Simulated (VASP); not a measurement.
# TeS3 in VASP: a series of runs

The runs below take TeS3 through relaxation of cell and atoms, with PBE.

Program: VASP 6.6.1. These are calculated values, not measurements. Logs are shortened: lines on timing, memory, paths and dates and some standing lists are left out, and cuts for length are marked.

### 1 The cell of the first run

The cell holds a slab with vacuum, 4 atoms: a = 4.304 Å, b = 4.304 Å, c = 8.109 Å, α = 90.00°, β = 90.00°, γ = 120.00°.

The cell was generated, and may not be a known phase.

### 2 Relaxation of cell and atoms, PBE

INCAR reads:

```
SYSTEM = TeS3
PREC = Accurate
ENCUT = 500
EDIFF = 1E-7
ISMEAR = 0
SIGMA = 0.15
LREAL = .FALSE.
LASPH = .TRUE.
NELM = 120
ALGO = Normal
ISIF = 3
LWAVE = .FALSE.
LCHARG = .FALSE.
GGA = PE
IBRION = 2
NSW = 36
EDIFFG = -0.08
GGA_COMPAT = .FALSE.
NELMIN = 4
```

KPOINTS reads:

```
Automatic mesh
0
G
  4 4 2
  0 0 0
```

POSCAR reads:

```
TeS3
1.0
    4.3036940200      0.0000000000      0.0000000000
   -2.1518470100      3.7271083500      0.0000000000
    0.0000000000      0.0000000000      8.1094440500
Te S
1 3
Direct
    0.0000000000      0.0000000000      0.5000000000
    0.5000000000      0.0000000000      0.5000000000
    0.0000000000      0.5000000000      0.5000000000
    0.5000000000      0.5000000000      0.5000000000
```

Potentials or basis: VASP PAW PBE potentials, release 64 (Te, S).

Started as:

```
$ cat potpaw_PBE.64/Te/POTCAR potpaw_PBE.64/S/POTCAR > POTCAR
$ mpirun -np 1 vasp_std > vasp.out
```

OUTCAR:

```text
SYSTEM = TeS3
   PREC = Accurate
   ENCUT = 500
   EDIFF = 1E-7
   ISMEAR = 0
   LREAL = .FALSE.
   LASPH = .TRUE.
   NELM = 120
   ISIF = 3
   GGA = PE
   IBRION = 2
   NSW = 36
   EDIFFG = -0.08
   NELMIN = 4

 ion  position               nearest neighbor table
   1  0.000  0.000  0.500-   3 2.15   4 2.15   3 2.15   4 2.15   2 2.15   2 2.15
   2  0.500  0.000  0.500-   3 2.15   4 2.15   4 2.15   3 2.15   1 2.15   1 2.15
   3  0.000  0.500  0.500-   1 2.15   2 2.15   1 2.15   2 2.15   4 2.15   4 2.15
   4  0.500  0.500  0.500-   1 2.15   2 2.15   2 2.15   1 2.15   3 2.15   3 2.15

  LATTYP: Found a hexagonal cell.
 ALAT       =     4.3036940200
 C/A-ratio  =     1.8842984683

  Lattice vectors:

 A1 = (   4.3036940200,   0.0000000000,   0.0000000000)
 A2 = (  -2.1518470100,   3.7271083500,   0.0000000000)
 A3 = (   0.0000000000,   0.0000000000,   8.1094440500)

Analysis of symmetry for initial positions (statically):
=====================================================================
 Subroutine PRICEL returns:
 Original cell was already a primitive cell.

 Routine SETGRP: Setting up the symmetry group for a
 hexagonal supercell.

 Subroutine GETGRP returns: Found 24 space group operations
 (whereof 24 operations were pure point group operations)
 out of a pool of 24 trial point group operations.

The static configuration has the point symmetry D_6h.

Analysis of symmetry for dynamics (positions and initial velocities):
=====================================================================
 Subroutine PRICEL returns:
 Original cell was already a primitive cell.

 Routine SETGRP: Setting up the symmetry group for a
 hexagonal supercell.

 Subroutine GETGRP returns: Found 24 space group operations
 (whereof 24 operations were pure point group operations)
 out of a pool of 24 trial point group operations.

The dynamic configuration has the point symmetry D_6h.

 Subroutine INISYM returns: Found 24 space group operations
 (whereof 24 operations are pure point group operations),
 and found     1 'primitive' translations

----------------------------------------------------------------------------------------

                                     Primitive cell

  volume of cell :     130.0782

  direct lattice vectors                    reciprocal lattice vectors
     4.303694020  0.000000000  0.000000000     0.232358526  0.134152258  0.000000000
    -2.151847010  3.727108350  0.000000000     0.000000000  0.268304515  0.000000000
     0.000000000  0.000000000  8.109444050     0.000000000  0.000000000  0.123313016

  length of vectors
     4.303694020  4.303694019  8.109444050     0.268304515  0.268304515  0.123313016

  position of ions in fractional coordinates (direct lattice)
     0.000000000  0.000000000  0.500000000
     0.500000000  0.000000000  0.500000000
     0.000000000  0.500000000  0.500000000
     0.500000000  0.500000000  0.500000000

  ion indices of the primitive-cell ions
   primitive index   ion index
                 1           1
                 2           2
                 3           3
                 4           4

----------------------------------------------------------------------------------------

 KPOINTS: Automatic mesh

Automatic generation of k-mesh.
 Grid dimensions read from file:
 generate k-points for:    4    4    2

 Generating k-lattice:

  Cartesian coordinates                     Fractional coordinates (reciprocal lattice)
     0.058089632  0.033538064  0.000000000     0.250000000  0.000000000  0.000000000
     0.000000000  0.067076129  0.000000000     0.000000000  0.250000000  0.000000000
     0.000000000  0.000000000  0.061656508     0.000000000  0.000000000  0.500000000

  Length of vectors
     0.067076129  0.067076129  0.061656508

  Shift w.r.t. Gamma in fractional coordinates (k-lattice)
     0.000000000  0.000000000  0.000000000

 Subroutine IBZKPT returns following result:
 ===========================================

 Found      8 irreducible k-points:

 Following reciprocal coordinates:
            Coordinates               Weight
  0.000000  0.000000  0.000000      1.000000
  0.250000 -0.000000  0.000000      6.000000
  0.500000 -0.000000  0.000000      3.000000
  0.250000  0.250000  0.000000      6.000000
  0.000000  0.000000  0.500000      1.000000
  0.250000 -0.000000  0.500000      6.000000
  0.500000 -0.000000  0.500000      3.000000
  0.250000  0.250000  0.500000      6.000000
   k-points           NKPTS =      8   k-points in BZ     NKDIM =      8   number of bands    NBANDS=     16
   number of dos      NEDOS =    301   number of ions     NIONS =      4
   total plane-waves  NPLWV =  61440
   dimension x,y,z NGX =    32 NGY =   32 NGZ =   60
   dimension x,y,z NGXF=    64 NGYF=   64 NGZF=  120
   ions per type =               1   3
   NGX,Y,Z   is equivalent  to a cutoff of  12.36, 12.36, 12.30 a.u.
   NGXF,Y,Z  is equivalent  to a cutoff of  24.72, 24.72, 24.60 a.u.
 SYSTEM =  TeS3
   PREC   = accura    normal or accurate (medium, high low for compatibility)
   ISTART =      0    job   : 0-new  1-cont  2-samecut
   ICHARG =      2    charge: 1-file 2-atom 10-const
   ISPIN  =      1    spin polarized calculation?
   LNONCOLLINEAR =      F non collinear calculations
   LSORBIT =      F    spin-orbit coupling
   LASPH  =      T    aspherical Exc in radial PAW
   ENCUT  =  500.0 eV  36.75 Ry    6.06 a.u.   7.85  7.85 14.79*2*pi/ulx,y,z
   NELM   =    120;   NELMIN=  4; NELMDL= -5     # of ELM steps
   EDIFF  = 0.1E-06   stopping-criterion for ELM
   LREAL  =      F    real-space projection
   EDIFFG = -.8E-01   stopping-criterion for IOM
   NSW    =     36    number of steps for IOM
   IBRION =      2    ionic relax: 0-MD 1-quasi-New 2-CG
   NFREE  =      1    steps in history (QN), initial steepest desc. (CG)
   ISIF   =      3    stress and relaxation
   ISYM   =      2    0-nonsym 1-usesym 2-fastsym
   POTIM  = 0.5000    time-step for ionic-motion
   TEBEG  =    0.0;   TEEND  =   0.0 temperature during run
   PSTRESS=    0.0 pullay stress
   NELECT =      24.0000    total number of electrons
   NUPDOWN=      -1.0000    fix difference up-down
   EMIN   =  10.00;   EMAX   =-10.00  energy-range for DOS
   EFERMI =   0.00;   METHOD = LEGACY
   ISMEAR =     0;   SIGMA  =   0.15  broadening in eV -4-tet -1-fermi 0-gaus
   EFERMI_NEDOS =   21; number of points for ismear=-14 and -15
   IALGO  =     38    algorithm
   IMIX   =      4    mixing-type and parameters
     AMIX     =   0.40;   BMIX     =  1.00
     AMIX_MAG =   1.60;   BMIX_MAG =  1.00
  volume/ion in A,a.u.               =      32.52       219.45
  Fermi-wavevector in a.u.,A,eV,Ry     =   0.931988  1.761202 11.818048  0.868602
  Thomas-Fermi vector in A             =   2.058539
   LORBIT       =      0    0 simple, 1 ext, 2 COOP (PROOUT), +10 PAW based schemes
   GGA     = PE    functional components
   LHFCALC =     F    Hartree Fock is set to
   AEXX    =    0.0000 exact exchange contribution
   IVDW    =     0    specifies the selected vdW correction
   LEPSILON=     F    determine dielectric tensor
   LRPA    =     F    only Hartree local field effects (RPA)
 conjugate gradient relaxation of ions
 non-spin polarized calculation
 Gauss-broadening in eV      SIGMA  =   0.15
  energy-cutoff  :      500.00
  volume of cell :      130.08
 maximum number of plane-waves:      3330
 NGX is ok and might be reduce to    32
   NGX = 15   NGY = 15   NGZ = 29

--------------------------------------- Ionic step        1  -------------------------------------------

 number of electron      24.0000000 magnetization

 Free energy of the ion-electron system (eV)
  ---------------------------------------------------
  ext. energy  EPLUGINS =         0.00000000
  ---------------------------------------------------
  free energy    TOTEN  =         1.76029411 eV

  energy without entropy =        1.79773765  energy(sigma->0) =        1.77901588

 E-fermi :   3.9645     XC(G=0):  -6.0990

 val. band max:        3.8985558529   @ k =   0.2500   0.2500   0.0000
 cond. band min:       4.0096187536   @ k =   0.0000   0.0000   0.5000
 fundamental gap:      0.1110629007
 Fermi energy:         3.9645464911

 k-point     1 :       0.0000    0.0000    0.0000
  band No.  band energies     occupation
      1     -19.3410      2.00000
      2      -9.5853      2.00000
      3      -9.5853      2.00000
      4      -9.5453      2.00000
      5      -9.1299      2.00000
      6      -9.1299      2.00000
[... 8 lines left out ...]
     15       6.9416      0.00000
     16       6.9416      0.00000
[... 381 lines left out ...]
 POSITION                                       TOTAL-FORCE (eV/Angst)
 -----------------------------------------------------------------------------------
      0.00000     -0.00000      4.05412        -0.000000     -0.000000      0.000000
      2.74236      0.00000      4.05412         0.000000      0.000000      0.000000
     -1.37118      2.37496      4.05412        -0.000000     -0.000000      0.000000
      1.37118      2.37496      4.05412        -0.000000      0.000000      0.000000
 -----------------------------------------------------------------------------------
    total drift:                               -0.000000      0.000000     -0.000000

  FREE ENERGIE OF THE ION-ELECTRON SYSTEM (eV)
  ---------------------------------------------------
  free  energy   TOTEN  =       -11.9774656336 eV

  energy  without entropy=      -11.9075347385  energy(sigma->0) =      -11.94250019

--------------------------------------- Ionic step        8  -------------------------------------------

 number of electron      23.9999986 magnetization

 Free energy of the ion-electron system (eV)
  ---------------------------------------------------
  ext. energy  EPLUGINS =         0.00000000
  ---------------------------------------------------
  free energy    TOTEN  =       -11.98198236 eV

  energy without entropy =      -11.91317871  energy(sigma->0) =      -11.94758054

 E-fermi :  -1.0059     XC(G=0):  -5.2470

 val. band max:       -1.0960630591   @ k =   0.2500  -0.0000   0.0000
 cond. band min:      -0.9915532873   @ k =   0.2500   0.2500   0.0000
 fundamental gap:      0.1045097718
 Fermi energy:        -1.0059142754

 k-point     1 :       0.0000    0.0000    0.0000
  band No.  band energies     occupation
      1     -16.1254      2.00000
      2     -12.1985      2.00000
      3     -12.1985      2.00000
      4     -10.5208      2.00000
      5      -7.6687      2.00000
      6      -7.6687      2.00000
[... 8 lines left out ...]
     15       4.4948      0.00000
     16       4.4948      0.00000
[... 153 lines left out ...]
 POSITION                                       TOTAL-FORCE (eV/Angst)
 -----------------------------------------------------------------------------------
      0.00000     -0.00000      4.05414        -0.000000     -0.000000      0.000000
      2.72634      0.00000      4.05414        -0.000000      0.000000      0.000000
     -1.36317      2.36108      4.05414         0.000000     -0.000000      0.000000
      1.36317      2.36108      4.05414         0.000000      0.000000      0.000000
 -----------------------------------------------------------------------------------
    total drift:                               -0.000000      0.000000     -0.000000

  FREE ENERGIE OF THE ION-ELECTRON SYSTEM (eV)
  ---------------------------------------------------
  free  energy   TOTEN  =       -11.9819823621 eV

  energy  without entropy=      -11.9131787127  energy(sigma->0) =      -11.94758054

 reached required accuracy - stopping structural energy minimisation
```

Run time: 3.5 min. Hardware: 1 thread of Intel Xeon (Emerald Rapids), shared host; peak memory 0.24 GiB.

Results:

```yaml
Free_energy: -11.9820 eV
Relaxed_cell: a = 5.453 Å, b = 5.453 Å, c = 8.108 Å, α = 90.00°, β = 90.00°, γ = 120.00°
Space_group_after_relaxing_to_0.1_Å: P6/mmm (No. 191)
Energy_gained_by_relaxing: 3435.6 meV/atom
Ionic_steps: 8
Band_gap_on_the_k_mesh: zero (bands 12 and 13 overlap by 1.16 eV)
```

The path:
| step | energy change (eV) | largest force (eV/Å) | pressure (GPa) | volume (Å³) |
| --- | --- | --- | --- | --- |
| 1 | 0.0000 | 0.0000 | 59.91 | 130.08 |
| 2 | -4.6211 | 0.0000 | -3.48 | 459.63 |
| 3 | -6.9896 | 0.0000 | -4.00 | 390.44 |
| 4 | -9.0678 | 0.0000 | -4.52 | 337.84 |
| 5 | -13.6227 | 0.0000 | -1.85 | 221.80 |
| 6 | -13.3896 | 0.0000 | 4.45 | 190.12 |
| 7 | -13.7378 | 0.0000 | -0.40 | 211.24 |
| 8 | -13.7423 | 0.0000 | 0.01 | 208.77 |

Final structure:
```
Te S
1.0
     5.45267    0.00000    0.00000
    -2.72634    4.72215    0.00000
     0.00000    0.00000    8.10828
Te S
1 3
Direct
  0.00000 0.00000 0.50000
  0.50000 0.00000 0.50000
  0.00000 0.50000 0.50000
  0.50000 0.50000 0.50000
```

Caveat: the k points lie up to 0.39 Å⁻¹ apart in the final cell, too coarse for converged energies and pressures of a metal; the volume moved by over 15 % at a fixed basis, so the end points are rough; there is no dipole correction, which matters where the two faces differ; the relaxation moved the vacuum too, so the length across it says nothing of the material; spin-orbit coupling is left out, which moves the levels of the heavy elements.

(Continued in part 2 of 2.)

The gap in the log of VASP goes by the Fermi energy; the results here count the filled bands.